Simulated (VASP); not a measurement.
# Ir in VASP: single point with r2SCAN

Aim: the single point of Ir with r2SCAN.

All numbers are computed with VASP 6.6.1; they aren't measurements. Logs are shortened: lines on timing, memory, paths and dates and some standing lists are left out, and cuts for length are marked.

### 1 Starting point

The cell holds a slab with vacuum, 1 atom: a = 3.288 Å, b = 3.288 Å, c = 14.000 Å, α = 90.00°, β = 90.00°, γ = 120.00°.

The cell was built by a generator and needn't be a form met in nature.

### 2 Single point, r2SCAN, collinear spin, typed start

The input, POSCAR:

```
Ir
1.0
    3.2880000000      0.0000000000      0.0000000000
   -1.6440000000      2.8474920000      0.0000000000
    0.0000000000      0.0000000000     14.0000000000
Ir
1
Direct
    0.0000000000      0.0000000000      0.5000000000
```

The input, INCAR.step1:

```
SYSTEM = Ir
  PREC = Accurate
  ENCUT = 520
  ISMEAR = -1
  SIGMA = 0.05
  LREAL = .FALSE.
  LASPH = .TRUE.
  NELM = 150
  ISPIN = 2
  MAGMOM = 2.038
  NUPDOWN = 2.038
  LMAXMIX = 4
  NBANDS = 14
  GGA = PE
  ALGO = Normal
  EDIFF = 1E-4
  LWAVE = .TRUE.
  LCHARG = .FALSE.
```

The input, INCAR.step2:

```
SYSTEM = Ir
  PREC = Accurate
  ENCUT = 520
  EDIFF = 1E-7
  ISMEAR = -1
  SIGMA = 0.05
  LREAL = .FALSE.
  LASPH = .TRUE.
  NELM = 150
  ALGO = Normal
  ISIF = 2
  LWAVE = .FALSE.
  LCHARG = .FALSE.
  ISPIN = 2
  MAGMOM = 2.038
  LORBIT = 11
  NUPDOWN = 2.038
  LMAXMIX = 4
  METAGGA = R2SCAN
  LMIXTAU = .TRUE.
  NBANDS = 14
  ISTART = 1
```

The input, KPOINTS:

```
regular mesh
0
G
  8 8 1
  0 0 0
```

Potentials or basis: VASP PAW PBE potentials, release 64 (Ir).

Run with:

```bash
cat potpaw_PBE.64/Ir/POTCAR > POTCAR
cp INCAR.step1 INCAR
mpirun -np 1 vasp_std > vasp.out
cp INCAR.step2 INCAR
mpirun -np 1 vasp_std > vasp.out
```

OUTCAR:

```text
SYSTEM = Ir
   PREC = Accurate
   ENCUT = 520
   EDIFF = 1E-7
   ISMEAR = -1
   LREAL = .FALSE.
   LASPH = .TRUE.
   NELM = 150
   ISIF = 2
   ISPIN = 2
   LORBIT = 11
   NUPDOWN = 2.038
   METAGGA = R2SCAN
   ISTART = 1

 ion  position               nearest neighbor table
   1  0.000  0.000  0.500-

  LATTYP: Found a hexagonal cell.
 ALAT       =     3.2880000000
 C/A-ratio  =     4.2579075426

  Lattice vectors:

 A1 = (   3.2880000000,   0.0000000000,   0.0000000000)
 A2 = (  -1.6440000000,   2.8474920000,   0.0000000000)
 A3 = (   0.0000000000,   0.0000000000,  14.0000000000)

Analysis of symmetry for initial positions (statically):
=====================================================================
 Subroutine PRICEL returns:
 Original cell was already a primitive cell.

 Routine SETGRP: Setting up the symmetry group for a
 hexagonal supercell.

 Subroutine GETGRP returns: Found 24 space group operations
 (whereof 24 operations were pure point group operations)
 out of a pool of 24 trial point group operations.

The static configuration has the point symmetry D_6h.

Analysis of symmetry for dynamics (positions and initial velocities):
=====================================================================
 Subroutine PRICEL returns:
 Original cell was already a primitive cell.

 Routine SETGRP: Setting up the symmetry group for a
 hexagonal supercell.

 Subroutine GETGRP returns: Found 24 space group operations
 (whereof 24 operations were pure point group operations)
 out of a pool of 24 trial point group operations.

The dynamic configuration has the point symmetry D_6h.

Analysis of structural, dynamic, and magnetic symmetry:
=====================================================================
 Subroutine PRICEL returns:
 Original cell was already a primitive cell.

 Routine SETGRP: Setting up the symmetry group for a
 hexagonal supercell.

 Subroutine GETGRP returns: Found 24 space group operations
 (whereof 24 operations were pure point group operations)
 out of a pool of 24 trial point group operations.

The overall configuration has the point symmetry D_6h.

 Subroutine INISYM returns: Found 24 space group operations
 (whereof 24 operations are pure point group operations),
 and found     1 'primitive' translations

----------------------------------------------------------------------------------------

                                     Primitive cell

  volume of cell :     131.0758

  direct lattice vectors                    reciprocal lattice vectors
     3.288000000  0.000000000  0.000000000     0.304136253  0.175593118  0.000000000
    -1.644000000  2.847492000  0.000000000     0.000000000  0.351186237  0.000000000
     0.000000000  0.000000000 14.000000000     0.000000000  0.000000000  0.071428571

  length of vectors
     3.288000000  3.288000409 14.000000000     0.351186281  0.351186237  0.071428571

  position of ions in fractional coordinates (direct lattice)
     0.000000000  0.000000000  0.500000000

  ion indices of the primitive-cell ions
   primitive index   ion index
                 1           1

----------------------------------------------------------------------------------------

 KPOINTS: regular mesh

Automatic generation of k-mesh.
 Grid dimensions read from file:
 generate k-points for:    8    8    1

 Generating k-lattice:

  Cartesian coordinates                     Fractional coordinates (reciprocal lattice)
     0.038017032  0.021949140  0.000000000     0.125000000 -0.000000000  0.000000000
     0.000000000  0.043898280  0.000000000     0.000000000  0.125000000  0.000000000
     0.000000000  0.000000000  0.071428571     0.000000000  0.000000000  1.000000000

  Length of vectors
     0.043898285  0.043898280  0.071428571

  Shift w.r.t. Gamma in fractional coordinates (k-lattice)
     0.000000000  0.000000000  0.000000000

 Subroutine IBZKPT returns following result:
 ===========================================

 Found     10 irreducible k-points:

 Following reciprocal coordinates:
            Coordinates               Weight
  0.000000  0.000000  0.000000      1.000000
  0.125000  0.000000  0.000000      6.000000
  0.250000  0.000000  0.000000      6.000000
  0.375000  0.000000  0.000000      6.000000
  0.500000  0.000000  0.000000      3.000000
  0.125000  0.125000  0.000000      6.000000
  0.250000  0.125000  0.000000     12.000000
  0.375000  0.125000  0.000000     12.000000
  0.250000  0.250000  0.000000      6.000000
  0.375000  0.250000  0.000000      6.000000
   k-points           NKPTS =     10   k-points in BZ     NKDIM =     10   number of bands    NBANDS=     14
   number of dos      NEDOS =    301   number of ions     NIONS =      1
   total plane-waves  NPLWV =  62208
   dimension x,y,z NGX =    24 NGY =   24 NGZ =  108
   dimension x,y,z NGXF=    48 NGYF=   48 NGZF=  216
   ions per type =               1
   NGX,Y,Z   is equivalent  to a cutoff of  12.13, 12.13, 12.82 a.u.
   NGXF,Y,Z  is equivalent  to a cutoff of  24.27, 24.27, 25.65 a.u.
 SYSTEM =  Ir
   PREC   = accura    normal or accurate (medium, high low for compatibility)
   ISTART =      1    job   : 0-new  1-cont  2-samecut
   ICHARG =      0    charge: 1-file 2-atom 10-const
   ISPIN  =      2    spin polarized calculation?
   LNONCOLLINEAR =      F non collinear calculations
   LSORBIT =      F    spin-orbit coupling
   LASPH  =      T    aspherical Exc in radial PAW
   ENCUT  =  520.0 eV  38.22 Ry    6.18 a.u.   6.11  6.11 26.03*2*pi/ulx,y,z
   NELM   =    150;   NELMIN=  2; NELMDL=  0     # of ELM steps
   EDIFF  = 0.1E-06   stopping-criterion for ELM
   LREAL  =      F    real-space projection
   EDIFFG = 0.1E-05   stopping-criterion for IOM
   NSW    =      0    number of steps for IOM
   IBRION =     -1    ionic relax: 0-MD 1-quasi-New 2-CG
   NFREE  =      0    steps in history (QN), initial steepest desc. (CG)
   ISIF   =      2    stress and relaxation
   ISYM   =      2    0-nonsym 1-usesym 2-fastsym
   POTIM  = 0.5000    time-step for ionic-motion
   TEBEG  =    0.0;   TEEND  =   0.0 temperature during run
   PSTRESS=    0.0 pullay stress
   NELECT =       9.0000    total number of electrons
   NUPDOWN=       2.0380    fix difference up-down
   EMIN   =  10.00;   EMAX   =-10.00  energy-range for DOS
   EFERMI =   0.00;   METHOD = LEGACY
   ISMEAR =    -1;   SIGMA  =   0.05  broadening in eV -4-tet -1-fermi 0-gaus
   EFERMI_NEDOS =   21; number of points for ismear=-14 and -15
   IALGO  =     38    algorithm
   IMIX   =      4    mixing-type and parameters
     AMIX     =   0.40;   BMIX     =  1.00
     AMIX_MAG =   1.60;   BMIX_MAG =  1.00
  volume/ion in A,a.u.               =     131.08       884.54
  Fermi-wavevector in a.u.,A,eV,Ry     =   0.670370  1.266817  6.114412  0.449397
  Thomas-Fermi vector in A             =   1.745868
   LORBIT       =     11    0 simple, 1 ext, 2 COOP (PROOUT), +10 PAW based schemes
   METAGGA = R2SCAN    functional components
   LHFCALC =     F    Hartree Fock is set to
   AEXX    =    0.0000 exact exchange contribution
   IVDW    =     0    specifies the selected vdW correction
   LEPSILON=     F    determine dielectric tensor
   LRPA    =     F    only Hartree local field effects (RPA)
 spin polarized calculation
  energy-cutoff  :      520.00
  volume of cell :      131.08
 maximum number of plane-waves:      3558
   NGX = 13   NGY = 13   NGZ = 53

 number of electron       9.0000000 magnetization       2.0380000

 Free energy of the ion-electron system (eV)
  ---------------------------------------------------
  ext. energy  EPLUGINS =         0.00000000
  ---------------------------------------------------
  free energy    TOTEN  =       -47.63078674 eV

  energy without entropy =      -47.59052877  energy(sigma->0) =      -47.61065776

 E-fermi :  -3.8390     XC(G=0):  -3.0886

 val. band max:       -3.8533997461   @ k =   0.2500   0.1250   0.0000
 cond. band min:      -3.8151541552   @ k =   0.3750   0.0000   0.0000
 fundamental gap:      0.0382455909
 Fermi energy:        -4.1765964611

 spin component 1

 k-point     1 :       0.0000    0.0000    0.0000
  band No.  band energies     occupation
      1      -8.6197      1.00000
      2      -6.2123      1.00000
      3      -5.9260      1.00000
      4      -5.9260      1.00000
      5      -5.2012      1.00000
      6      -5.2012      1.00000
      7      -1.7456      0.00000
      8       1.5209      0.00000
      9       2.6937      0.00000
     10       3.0877      0.00000
     11       6.1764      0.00000
     12       6.9540      0.00000
     13      11.4382      0.00000
     14      11.6657      0.00000
[... 137 lines left out ...]
 k-point    10 :       0.3750    0.2500    0.0000
  band No.  band energies     occupation
      1      -6.3456      1.00000
      2      -6.2999      1.00000
      3      -5.9269      1.00000
      4      -5.7158      1.00000
      5      -5.4922      1.00000
      6      -1.2137      0.00000
      7       0.5998      0.00000
      8       3.3367      0.00000
      9       3.5666      0.00000
     10       6.1340      0.00000
     11       6.8868      0.00000
     12       7.0178      0.00000
     13       7.6339      0.00000
     14       8.2894      0.00000
 Fermi energy:        -3.8389855102

 spin component 2

 k-point     1 :       0.0000    0.0000    0.0000
  band No.  band energies     occupation
      1      -8.2221      1.00000
      2      -4.5845      1.00000
      3      -4.5845      1.00000
      4      -4.3305      0.99995
      5      -3.3068      0.00002
      6      -3.3068      0.00002
      7      -1.4683      0.00000
      8       1.5266      0.00000
      9       2.6894      0.00000
     10       3.1633      0.00000
     11       6.2274      0.00000
     12       7.0485      0.00000
     13      11.4954      0.00000
     14      11.7710      0.00000
[... 137 lines left out ...]
 k-point    10 :       0.3750    0.2500    0.0000
  band No.  band energies     occupation
      1      -5.2561      1.00000
      2      -4.6458      1.00000
      3      -4.3621      0.99997
      4      -4.1891      0.99909
      5      -3.6580      0.02610
      6      -0.1058      0.00000
      7       1.0618      0.00000
      8       3.8207      0.00000
      9       4.2661      0.00000
     10       6.2346      0.00000
     11       6.8728      0.00000
     12       7.0130      0.00000
     13       7.8153      0.00000
     14       8.3077      0.00000

------------------------ aborting loop because EDIFF is reached ----------------------------------------

  FORCE on cell =-STRESS in cart. coord.  units (eV):
  Direction    XX          YY          ZZ          XY          YZ          ZX
  --------------------------------------------------------------------------------------
  -------------------------------------------------------------------------------------
  Total       -7.0870787     -7.0870811     -0.0057111     -0.0000000      0.0000000      0.0000000
  in kB      -86.6274401    -86.6274688     -0.0698080     -0.0000000      0.0000000      0.0000000
  external PRESSURE =     -57.7749056 kB  Pullay stress =       0.0000000 kB

 VOLUME and BASIS-vectors are now :
 -----------------------------------------------------------------------------
  energy-cutoff  :      520.00
  volume of cell :      131.08
      direct lattice vectors                 reciprocal lattice vectors
     3.288000000  0.000000000  0.000000000     0.304136253  0.175593118  0.000000000
    -1.644000000  2.847492000  0.000000000     0.000000000  0.351186237  0.000000000
     0.000000000  0.000000000 14.000000000     0.000000000  0.000000000  0.071428571

 POSITION                                       TOTAL-FORCE (eV/Angst)
 -----------------------------------------------------------------------------------
      0.00000      0.00000      7.00000         0.000000      0.000000      0.000000
 -----------------------------------------------------------------------------------
    total drift:                                0.000000     -0.000000      0.000000

  FREE ENERGIE OF THE ION-ELECTRON SYSTEM (eV)
  ---------------------------------------------------
  free  energy   TOTEN  =       -47.6307867409 eV

  energy  without entropy=      -47.5905287711  energy(sigma->0) =      -47.61065776

 total charge

# of ion       s       p       d       tot
------------------------------------------
    1        0.532   0.125   6.696   7.354

 magnetization (x)

# of ion       s       p       d       tot
------------------------------------------
    1        0.078   0.005   1.874   1.957
```

It took 3.7 min on 1 thread of Intel Xeon Platinum 8488C (Sapphire Rapids), shared host; peak memory 0.32 GiB.

What came out:

| Property | Result |
| --- | --- |
| Free energy | -47.6308 eV |
| Net moment | 2.04 μB per cell |
| Site moments | Ir +1.96 μB |
| Valence electrons inside the program's atomic spheres | Ir 7.35 |

Caveat: the PAW data sets were made with another functional, which shifts forces and pressure a little; the total moment is fixed, so each spin has its own Fermi level.
